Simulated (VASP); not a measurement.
VASP runs on PbTiO3 share one base input (PBE GGA, plane waves, VASP's PBE PAW potentials (set 64)) and change the settings named in each case.

File KPOINTS:
```
Automatic mesh
0
Gamma
7 7 1
0 0 0
```

POSCAR:
```
PbTiO3
1
    3.9981870000     0.0000000000     0.0000000000
    0.0000000000     3.9981870000     0.0000000000
    0.0000000000     0.0000000000    25.9250000000
Ti Pb O
3 3 9
Direct
  0.5000000000   0.5000000000   0.3085820000
  0.5000000000   0.5000000000   0.4617160000
  0.5000000000   0.5000000000   0.6148510000
  0.0000000000   0.0000000000   0.3851490000
  0.0000000000   0.0000000000   0.5382840000
  0.0000000000   0.0000000000   0.6914180000
  0.0000000000   0.5000000000   0.3085820000
  0.5000000000   0.5000000000   0.3851490000
  0.5000000000   0.0000000000   0.3085820000
  0.0000000000   0.5000000000   0.4617160000
  0.5000000000   0.5000000000   0.5382840000
  0.5000000000   0.0000000000   0.4617160000
  0.0000000000   0.5000000000   0.6148510000
  0.5000000000   0.5000000000   0.6914180000
  0.5000000000   0.0000000000   0.6148510000
```

INCAR:
```
SYSTEM  =  PbTiO3
PREC  =  Accurate; ENCUT  =  400; LREAL  =  Auto
LASPH  =  T
EDIFF  =  1E-6; NELM  =  100; ALGO  =  Normal
LMAXMIX  =  4
ISMEAR  =  1; SIGMA  =  0.1
GGA  =  PE
ISIF  =  2
LWAVE  =  F; LCHARG  =  F
DIPOL  =  0.5 0.5 0.492
LDIPOL  =  T; IDIPOL  =  3
```

POTCAR, in this order: Ti_sv Pb_d O (PBE.64 set). Program: vasp_std.

```
change                                                                        E(σ→0) (eV/atom)  largest force (eV/Å)
----------------------------------------------------------------------------  ----------------  --------------------
base run                                                                               -7.4269                 2.564
LDAU = .TRUE., LDAUJ = 0 0 0, LDAUL = 2 -1 -1, LDAUTYPE = 2, LDAUU = 5.0 0 0           -6.7714                   ___
ISYM = 0                                                                               -7.4269                 2.564
IVDW = 11                                                                              -7.5711                 2.574
DIPOL removed, IDIPOL removed, LDIPOL removed                                          -7.4271                 2.612
```

**Question.** Complete the blanks.

**Answer.** 
- LDAU = .TRUE., LDAUJ = 0 0 0, LDAUL = 2 -1 -1, LDAUTYPE = 2, LDAUU = 5.0 0 0, largest force (eV/Å): 2.153

Energies of different potentials or functionals have different zeros.  The cell holds a wide vacuum, so values per volume refer to the whole cell. Unless said otherwise, spin-orbit coupling is left out, though it shifts the bands of the heavy elements here.

Left out are runs that ran out of time, are held back, or changed the cell or the kind of run, fixed moments of cells without a moment, rows past the twelfth, gaps on odd meshes, pressures of charged cells and columns that move by less than the noise.

The cell is a sheet or thin cut with vacuum, built from a generated structure.
